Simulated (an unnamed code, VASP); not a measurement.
# CaBrCl in VASP and in the unnamed code

```xyz
3
Lattice="4.2049 0.0000 0.0000 -2.1025 3.6416 0.0000 0.0000 0.0000 29.2668" Properties=species:S:1:pos:R:3 pbc="T T T"
Ca    0.0000    0.0000    8.6192
Br    0.0000    2.4277    7.0133
Cl    2.1025    1.2139    9.9756
```

The cell was built by a generator and needn't be a form met in nature.

Alike in both runs: task single point; functional PBE; k mesh 6 × 6 × 1; occupations gaussian, width 0.02 eV; no spin polarisation.

|  | VASP | unnamed code |
| --- | --- | --- |
| version | VASP 6.6.1 | unnamed code |
| potentials or method | VASP PAW PBE potentials, release 64 (Ca_sv, Br, Cl) | scalar-relativistic, plane waves, PAW |
| plane-wave cutoff (eV) | 520 | 420 |
| valence electrons in the cell | 24 | 24 |

```tsv
	VASP	unnamed code	unnamed code less VASP
gap on the k mesh at the Fermi level (eV)	5.21	5.21	-0.003
least direct gap on the mesh (eV)	5.45	5.45	+0.004
rms of the force components (eV/Å)	0.007	0.000	-0.0070
```

Atom by atom the forces differ by 0.008 eV/Å (rms over components).

As with any semilocal functional, this PBE gap is likely too small.

Cost of the runs:

- unnamed code: 41 s of wall time on 1 thread of an Arm Neoverse V2, started by `dft run input.yaml --threads 1 --pin off --max-ram 2048MiB --backend cpu --events-out ev --progress --plain --runs-dir out`.

Each run was timed once on a shared host, so it is rough. A run may also have computed things that aren't shown. The unnamed code was a development build.
